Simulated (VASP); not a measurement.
These are PBEsol GGA, VASP's PBE PAW potentials (set 64) (plane waves; VASP 6.6.1) values and carry that method's errors.

VASP input:

### INCAR
```
# general
SYSTEM =InSe
PREC   =Accurate
ENCUT  =400   # plane-wave cut-off (eV)
LREAL  =.FALSE.
LASPH  =.TRUE.   # aspherical one-centre terms
NBANDS =135

# electronic loop
EDIFF  =1E-7   # SCF stop (eV)
NELM   =100   # most electronic steps
ALGO   =Normal   # blocked Davidson
LMAXMIX=4   # l cut-off of mixed one-centre charges

# smearing
ISMEAR =0
SIGMA  =0.01

# functional
GGA    =PS   # PBEsol

# output
LWAVE  =.FALSE.
LCHARG =.FALSE.
NEDOS  =1001   # DOS grid

# other
LOPTICS=.TRUE.
CSHIFT =0.1
```

**POSCAR**
```
InSe
1
    4.0053735312     0.0000000000     0.0000000000
   -2.0026867655     3.4687553704     0.0000000000
    0.0000000000     0.0000000000    16.9830451255
In Se
4 4
Direct
  0.3333330000   0.6666670000   0.3317023471
  0.6666670000   0.3333330000   0.6682976529
  0.6666670000   0.3333330000   0.8317023471
  0.3333330000   0.6666670000   0.1682976529
  0.3333330000   0.6666670000   0.5926921960
  0.6666670000   0.3333330000   0.4073078040
  0.6666670000   0.3333330000   0.0926921960
  0.3333330000   0.6666670000   0.9073078040
```

KPOINTS:
```
Automatic mesh
0
Gamma
15 15 3
0 0 0
```

POTCAR, in this order: In_d Se (PBE.64 set). Program: vasp_std.

What VASP printed:

File OSZICAR:
```
       N       E                     dE             d eps       ncg     rms          rms(c)
DAV:   1     0.728228567388E+03    0.72823E+03   -0.20329E+04 15416   0.522E+02
DAV:   2     0.105273617246E+03   -0.62295E+03   -0.54944E+03 14644   0.185E+02
DAV:   3    -0.245736250149E+02   -0.12985E+03   -0.12378E+03 16459   0.768E+01
DAV:   4    -0.319263996837E+02   -0.73528E+01   -0.73128E+01 17536   0.205E+01
DAV:   5    -0.321207596280E+02   -0.19436E+00   -0.19423E+00 20792   0.328E+00    0.937E+00
DAV:   6    -0.312736709231E+02    0.84709E+00   -0.24448E-01 21488   0.610E+00    0.541E+00
DAV:   7    -0.311970652442E+02    0.76606E-01   -0.29308E-01 22144   0.172E+00    0.130E+00
DAV:   8    -0.311941752301E+02    0.28900E-02   -0.41020E-02 20736   0.772E-01    0.689E-01
DAV:   9    -0.311946068295E+02   -0.43160E-03   -0.53244E-03 17256   0.154E-01    0.182E-01
DAV:  10    -0.311947986752E+02   -0.19185E-03   -0.38878E-04 20712   0.542E-02    0.891E-02
DAV:  11    -0.311948923002E+02   -0.93625E-04   -0.12274E-04 16888   0.291E-02    0.169E-02
DAV:  12    -0.311948938573E+02   -0.15571E-05   -0.69790E-06 20472   0.103E-02    0.122E-02
DAV:  13    -0.311948980428E+02   -0.41855E-05   -0.38370E-06 16112   0.354E-03    0.537E-03
DAV:  14    -0.311948992703E+02   -0.12275E-05   -0.51140E-07 15824   0.243E-03    0.150E-03
DAV:  15    -0.311948993388E+02   -0.68454E-07   -0.16911E-07 16280   0.950E-04
   1 F= -.31194899E+02 E0= -.31194899E+02  d E =-.848025E-20
 imaginary and real dielectric function
```

OUTCAR:
```
------------------------ aborting loop because EDIFF is reached ----------------------------------------
  FORCE on cell =-STRESS in cart. coord.  units (eV):
  Direction    XX          YY          ZZ          XY          YZ          ZX
  --------------------------------------------------------------------------------------
  Total       -0.0617506     -0.0617506     -0.0774635     -0.0000000     -0.0000000      0.0000000
  in kB       -0.4192950     -0.4192950     -0.5259875     -0.0000000     -0.0000000      0.0000000
  external PRESSURE =      -0.4548591 kB  Pullay stress =       0.0000000 kB
  volume of cell :      235.96
      direct lattice vectors                 reciprocal lattice vectors
     4.005373531  0.000000000  0.000000000     0.249664605  0.144143921  0.000000000
    -2.002686766  3.468755370  0.000000000     0.000000000  0.288287842  0.000000000
     0.000000000  0.000000000 16.983045125     0.000000000  0.000000000  0.058882255
 POSITION                                       TOTAL-FORCE (eV/Angst)
 -----------------------------------------------------------------------------------
     -0.00000      2.31250      5.63332        -0.000000      0.000000      0.018597
      2.00269      1.15625     11.34973         0.000000     -0.000000     -0.018597
      2.00269      1.15625     14.12484         0.000000     -0.000000      0.018597
     -0.00000      2.31250      2.85821        -0.000000      0.000000     -0.018597
     -0.00000      2.31250     10.06572        -0.000000     -0.000000      0.013953
      2.00269      1.15625      6.91733         0.000000      0.000000     -0.013953
      2.00269      1.15625      1.57420         0.000000      0.000000      0.013953
     -0.00000      2.31250     15.40885         0.000000     -0.000000     -0.013953
 -----------------------------------------------------------------------------------
    total drift:                               -0.000761      0.000186      0.000016
  FREE ENERGIE OF THE ION-ELECTRON SYSTEM (eV)
  ---------------------------------------------------
  free  energy   TOTEN  =       -31.1948993388 eV

  energy  without entropy=      -31.1948993388  energy(sigma->0) =      -31.19489934

 plasma frequency squared (from intraband transitions) (eV^2)
  --------------------------------------------------------------------------------------
       0.000       0.000      -0.000
       0.000       0.000       0.000
       0.000       0.000       0.000

 plasma frequency squared (from interband transitions, int dw w eps(2)(w)) (eV^2)
  --------------------------------------------------------------------------------------
     287.966       0.000       0.000       0.000       0.000      -0.000
       0.000      -0.000     287.966       0.000      -0.000      -0.000
       0.000       0.000      -0.000       0.000     286.944       0.000
```
(Selected blocks of OUTCAR.)

The dielectric response may not be converged in the k-mesh; for small gaps it tends to come out too large. Without a dispersion term in the relaxation, distances and binding between the weakly bound layers, chains or molecules are unreliable, and so is what depends on them.

The structure comes from a computed database's InSe entry (P6_3/mmc). It was relaxed first.
